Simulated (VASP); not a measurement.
# SiSnH8 (a cell with a defect) in VASP: single point with RPBE

Aim: the single point of SiSnH8 (a cell with a defect) with RPBE.

Everything below comes from runs of VASP 6.6.1. Logs are shortened: lines on timing, memory, paths and dates and some standing lists are left out, and cuts for length are marked.

## Step 1: The structure

The cell holds a defect, 10 atoms: a = 4.452 Å, b = 4.849 Å, c = 7.861 Å, α = 99.09°, β = 72.62°, γ = 116.68°.

The cell was built by a generator and needn't be a form met in nature.

## Step 2: Single point, RPBE

Contents of INCAR:

```
PREC = Accurate
ENCUT = 520
EDIFF = 1E-6
ISMEAR = -1
SIGMA = 0.1
LREAL = False
LASPH = True
NELM = 100
ALGO = Normal
ISIF = 2
LWAVE = False
LCHARG = True
GGA = RP
LELF = True
LVHAR = True
NBANDS = 24
```

Contents of KPOINTS:

```
regular mesh
0
Gamma
  5 4 3
```

Contents of POSCAR:

```
SiSnH8
1.0
    0.0251250000      4.4513200000     -0.0370350000
    4.3201610000     -2.2011450000      0.0355340000
   -0.1663130000      2.2870150000     -7.5190560000
Sn Si H
1 1 8
Direct
    0.9226940000      0.7499930000      0.7635580000
    0.1266350000      0.2687510000      0.2305960000
    0.9896780000      0.4824190000      0.8059090000
    0.3103860000      0.0722700000      0.6887200000
    0.0078210000      0.5471910000      0.2023800000
    0.7276850000      0.9615810000      0.3000910000
    0.7512780000      0.6363390000      0.5747180000
    0.6909410000      0.8901560000      0.9308680000
    0.2375980000      0.3486230000      0.4172730000
    0.3536550000      0.1811540000      0.0642380000
```

Potentials or basis: VASP PAW PBE potentials, release 64 (Sn_d, Si, H).

Run with:

```console
cat potpaw_PBE.64/Sn_d/POTCAR potpaw_PBE.64/Si/POTCAR potpaw_PBE.64/H/POTCAR > POTCAR
mpirun -np 1 vasp_std > vasp.out
```

OUTCAR:

```text
PREC = Accurate
   ENCUT = 520
   EDIFF = 1E-6
   ISMEAR = -1
   LREAL = False
   LASPH = True
   NELM = 100
   ISIF = 2
   GGA = RP

 ion  position               nearest neighbor table
   1  0.923  0.750  0.764-   3 1.56   8 1.67   4 1.74   7 1.77
   2  0.127  0.269  0.231-  10 1.53   9 1.62   5 1.72   6 1.72
   3  0.990  0.482  0.806-   1 1.56
   4  0.310  0.072  0.689-   1 1.74
   5  0.008  0.547  0.202-   2 1.72
   6  0.728  0.962  0.300-   2 1.72
   7  0.751  0.636  0.575-   1 1.77
   8  0.691  0.890  0.931-   1 1.67
   9  0.238  0.349  0.417-   2 1.62
  10  0.354  0.181  0.064-   2 1.53

  LATTYP: Found a triclinic cell.
 ALAT       =     4.8933424370
 B/A-ratio  =     2.5427613486
 C/A-ratio  =     0.9908811464
 COS(alpha) =     0.0075833294
 COS(beta)  =     0.5824436313
 COS(gamma) =     0.6530405118

  Lattice vectors:

 A1 = (   4.3452860000,   2.2501750000,  -0.0015010000)
 A2 = (   4.5618490000,   8.8658000000,   7.4434850000)
 A3 = (   4.3201610000,  -2.2011450000,   0.0355340000)

Analysis of symmetry for initial positions (statically):
=====================================================================
 Subroutine PRICEL returns:
 Original cell was already a primitive cell.

 Routine SETGRP: Setting up the symmetry group for a
 triclinic supercell.

 Subroutine GETGRP returns: Found  1 space group operations
 (whereof  1 operations were pure point group operations)
 out of a pool of  2 trial point group operations.

The static configuration has the point symmetry C_1 .

Analysis of symmetry for dynamics (positions and initial velocities):
=====================================================================
 Subroutine PRICEL returns:
 Original cell was already a primitive cell.

 Routine SETGRP: Setting up the symmetry group for a
 triclinic supercell.

 Subroutine GETGRP returns: Found  1 space group operations
 (whereof  1 operations were pure point group operations)
 out of a pool of  2 trial point group operations.

The dynamic configuration has the point symmetry C_1 .

 Subroutine INISYM returns: Found  1 space group operations
 (whereof  1 operations are pure point group operations),
 and found     1 'primitive' translations

----------------------------------------------------------------------------------------

                                     Primitive cell

  volume of cell :     144.6297

  direct lattice vectors                    reciprocal lattice vectors
     0.025125000  4.451320000 -0.037035000     0.113871930  0.224557040  0.065783117
     4.320161000 -2.201145000  0.035534000     0.230831007 -0.001348794 -0.005515973
    -0.166313000  2.287015000 -7.519056000     0.000530000 -0.001112427 -0.133345500

  length of vectors
     4.451544968  4.848720763  7.860935107     0.260230858  0.230900842  0.133351193

  position of ions in fractional coordinates (direct lattice)
     0.922694000  0.749993000  0.763558000
     0.126635000  0.268751000  0.230596000
     0.989678000  0.482419000  0.805909000
     0.310386000  0.072270000  0.688720000
     0.007821000  0.547191000  0.202380000
     0.727685000  0.961581000  0.300091000
     0.751278000  0.636339000  0.574718000
     0.690941000  0.890156000  0.930868000
     0.237598000  0.348623000  0.417273000
     0.353655000  0.181154000  0.064238000

  ion indices of the primitive-cell ions
   primitive index   ion index
                 1           1
                 2           2
                 3           3
                 4           4
                 5           5
                 6           6
                 7           7
                 8           8
                 9           9
                10          10

----------------------------------------------------------------------------------------

 KPOINTS: regular mesh

Automatic generation of k-mesh.
 Grid dimensions read from file:
 generate k-points for:    5    4    3

 Generating k-lattice:

  Cartesian coordinates                     Fractional coordinates (reciprocal lattice)
     0.022774386  0.044911408  0.013156623     0.200000000  0.000000000 -0.000000000
     0.057707752 -0.000337198 -0.001378993    -0.000000000  0.250000000  0.000000000
     0.000176667 -0.000370809 -0.044448500    -0.000000000 -0.000000000  0.333333333

  Length of vectors
     0.052046172  0.057725211  0.044450398

  Shift w.r.t. Gamma in fractional coordinates (k-lattice)
     0.000000000  0.000000000  0.000000000

 Subroutine IBZKPT returns following result:
 ===========================================

 Found     31 irreducible k-points:

 Following reciprocal coordinates:
            Coordinates               Weight
  0.000000  0.000000  0.000000      1.000000
  0.200000  0.000000  0.000000      2.000000
  0.400000  0.000000  0.000000      2.000000
 -0.000000  0.250000 -0.000000      2.000000
  0.200000  0.250000  0.000000      2.000000
  0.400000  0.250000  0.000000      2.000000
[... 16 lines left out ...]
  0.200000  0.500000  0.333333      2.000000
  0.400000  0.500000  0.333333      2.000000
 [... further k-points ...]
   k-points           NKPTS =     31   k-points in BZ     NKDIM =     31   number of bands    NBANDS=     24
   number of dos      NEDOS =    301   number of ions     NIONS =     10
   total plane-waves  NPLWV =  77760
   dimension x,y,z NGX =    36 NGY =   36 NGZ =   60
   dimension x,y,z NGXF=    72 NGYF=   72 NGZF=  120
   ions per type =               1   1   8
   NGX,Y,Z   is equivalent  to a cutoff of  13.44, 12.34, 12.69 a.u.
   NGXF,Y,Z  is equivalent  to a cutoff of  26.89, 24.69, 25.38 a.u.
 SYSTEM =  unknown system
   PREC   = accura    normal or accurate (medium, high low for compatibility)
   ISTART =      0    job   : 0-new  1-cont  2-samecut
   ICHARG =      2    charge: 1-file 2-atom 10-const
   ISPIN  =      1    spin polarized calculation?
   LNONCOLLINEAR =      F non collinear calculations
   LSORBIT =      F    spin-orbit coupling
   LASPH  =      T    aspherical Exc in radial PAW
   ENCUT  =  520.0 eV  38.22 Ry    6.18 a.u.   8.28  9.02 14.62*2*pi/ulx,y,z
   NELM   =    100;   NELMIN=  2; NELMDL= -5     # of ELM steps
   EDIFF  = 0.1E-05   stopping-criterion for ELM
   LREAL  =      F    real-space projection
   EDIFFG = 0.1E-04   stopping-criterion for IOM
   NSW    =      0    number of steps for IOM
   IBRION =     -1    ionic relax: 0-MD 1-quasi-New 2-CG
   NFREE  =      0    steps in history (QN), initial steepest desc. (CG)
   ISIF   =      2    stress and relaxation
   ISYM   =      2    0-nonsym 1-usesym 2-fastsym
   POTIM  = 0.5000    time-step for ionic-motion
   TEBEG  =    0.0;   TEEND  =   0.0 temperature during run
   PSTRESS=    0.0 pullay stress
   NELECT =      26.0000    total number of electrons
   NUPDOWN=      -1.0000    fix difference up-down
   EMIN   =  10.00;   EMAX   =-10.00  energy-range for DOS
   EFERMI =   0.00;   METHOD = LEGACY
   ISMEAR =    -1;   SIGMA  =   0.10  broadening in eV -4-tet -1-fermi 0-gaus
   EFERMI_NEDOS =   21; number of points for ismear=-14 and -15
   IALGO  =     38    algorithm
   IMIX   =      4    mixing-type and parameters
     AMIX     =   0.40;   BMIX     =  1.00
     AMIX_MAG =   1.60;   BMIX_MAG =  1.00
  volume/ion in A,a.u.               =      14.46        97.60
  Fermi-wavevector in a.u.,A,eV,Ry     =   0.923946  1.746005 11.614979  0.853677
  Thomas-Fermi vector in A             =   2.049639
   LORBIT       =      0    0 simple, 1 ext, 2 COOP (PROOUT), +10 PAW based schemes
   GGA     = RP    functional components
   LHFCALC =     F    Hartree Fock is set to
   AEXX    =    0.0000 exact exchange contribution
   IVDW    =     0    specifies the selected vdW correction
   LEPSILON=     F    determine dielectric tensor
   LRPA    =     F    only Hartree local field effects (RPA)
 non-spin polarized calculation
  energy-cutoff  :      520.00
  volume of cell :      144.63
 maximum number of plane-waves:      3925
 NGX is ok and might be reduce to    36
   NGX = 17   NGY = 19   NGZ = 29

 number of electron      26.0000003 magnetization

 Free energy of the ion-electron system (eV)
  ---------------------------------------------------
  ext. energy  EPLUGINS =         0.00000000
  ---------------------------------------------------
  free energy    TOTEN  =       -33.76253013 eV

  energy without entropy =      -33.76253013  energy(sigma->0) =      -33.76253013

 E-fermi :   0.1824     XC(G=0):  -6.6320

 val. band max:       -2.0129384177   @ k =   0.0000   0.0000   0.0000
 cond. band min:       2.6504479016   @ k =   0.4000   0.0000   0.3333
 fundamental gap:      4.6633863193
 Fermi energy:         0.1824177141

 k-point     1 :       0.0000    0.0000    0.0000
  band No.  band energies     occupation
      1     -20.9916      2.00000
      2     -20.9136      2.00000
      3     -20.8842      2.00000
      4     -20.8014      2.00000
      5     -20.7774      2.00000
      6      -9.0830      2.00000
[... 16 lines left out ...]
     23       7.4837      0.00000
     24       7.9084      0.00000

 k-point     2 :       0.2000    0.0000    0.0000
  band No.  band energies     occupation
      1     -20.9921      2.00000
      2     -20.9133      2.00000
      3     -20.8848      2.00000
      4     -20.7991      2.00000
      5     -20.7772      2.00000
      6      -8.8770      2.00000
[... 16 lines left out ...]
     23       8.2251      0.00000
     24       8.3197      0.00000
[... 565 lines left out ...]
     23       8.0698      0.00000
     24       8.5184      0.00000

 k-point    24 :       0.4000    0.5000    0.3333
  band No.  band energies     occupation
      1     -20.9901      2.00000
      2     -20.9151      2.00000
      3     -20.8853      2.00000
      4     -20.7954      2.00000
      5     -20.7768      2.00000
      6      -8.3751      2.00000
[... 16 lines left out ...]
     23       8.8132      0.00000
     24       9.2246      0.00000

 [... further k-points ...]

------------------------ aborting loop because EDIFF is reached ----------------------------------------

  FORCE on cell =-STRESS in cart. coord.  units (eV):
  Direction    XX          YY          ZZ          XY          YZ          ZX
  --------------------------------------------------------------------------------------
  -------------------------------------------------------------------------------------
  Total       -0.7957137     -0.5690161     -2.3015228     -1.8355021      0.2907535      0.0850471
  in kB       -8.8147470     -6.3034395    -25.4957800    -20.3333025      3.2209050      0.9421332
  external PRESSURE =     -13.5379888 kB  Pullay stress =       0.0000000 kB

 VOLUME and BASIS-vectors are now :
 -----------------------------------------------------------------------------
  energy-cutoff  :      520.00
  volume of cell :      144.63
      direct lattice vectors                 reciprocal lattice vectors
     0.025125000  4.451320000 -0.037035000     0.113871930  0.224557040  0.065783117
     4.320161000 -2.201145000  0.035534000     0.230831007 -0.001348794 -0.005515973
    -0.166313000  2.287015000 -7.519056000     0.000530000 -0.001112427 -0.133345500

 POSITION                                       TOTAL-FORCE (eV/Angst)
 -----------------------------------------------------------------------------------
      3.13628      4.20263     -5.74876         2.088257     -1.507300      2.048459
      1.12588      0.49951     -1.72900        -0.255994     -2.503306     -2.124586
      1.97496      5.18663     -6.07919        -2.003309      1.703664     -0.743845
      0.20547      2.79766     -5.18745        -0.224854      0.024024     -0.131258
      2.33049     -0.70679     -1.50255        -1.624562      1.905753     -0.098337
      4.12256      1.80889     -2.24918         1.751183      1.328161      0.987330
      2.67238      3.25789     -4.32655         0.148601      0.185597     -0.599575
      3.70816      3.24515     -6.99321        -0.005923     -0.396409     -0.479673
      1.44268      1.24456     -3.13391        -0.173875     -0.442186      1.812181
      0.78082      1.32240     -0.48967         0.300475     -0.297997     -0.670696
 -----------------------------------------------------------------------------------
    total drift:                                0.000102     -0.000030     -0.000463

  FREE ENERGIE OF THE ION-ELECTRON SYSTEM (eV)
  ---------------------------------------------------
  free  energy   TOTEN  =       -33.7625301283 eV

  energy  without entropy=      -33.7625301282  energy(sigma->0) =      -33.76253013
```

It took 79 s on 1 thread of Intel Xeon Platinum 8488C (Sapphire Rapids), shared host; peak memory 0.31 GiB.

What came out:

* Free energy: -33.7625 eV
* Pressure: -1.4 GPa
* Largest force: 3.293 eV/Å
* Band gap on the k mesh: 4.66 eV, indirect (least direct gap 5.19 eV)

Forces on the atoms (eV/Å):
```
Sn   2.088 -1.507  2.048
Si  -0.256 -2.503 -2.125
H   -2.003  1.704 -0.744
H   -0.225  0.024 -0.131
H   -1.625  1.906 -0.098
H    1.751  1.328  0.987
H    0.149  0.186 -0.600
H   -0.006 -0.396 -0.480
H   -0.174 -0.442  1.812
H    0.300 -0.298 -0.671
```

Levels at points of the mesh, in eV from the valence-band top:
```tsv
k point	band 10	band 11	band 12	band 13	band 14	band 15	band 16	band 17
(0.00, 0.00, 0.00)	-1.02	-0.64	-0.31	0.00	5.19	5.76	6.09	6.87
(0.00, 0.50, 0.00)	-1.73	-1.21	-0.94	-0.60	6.16	6.66	6.79	7.20
```

Caveat: the PAW data sets were made with another functional, which shifts forces and pressure a little; spin-orbit coupling is left out, which moves the levels of the heavy elements.
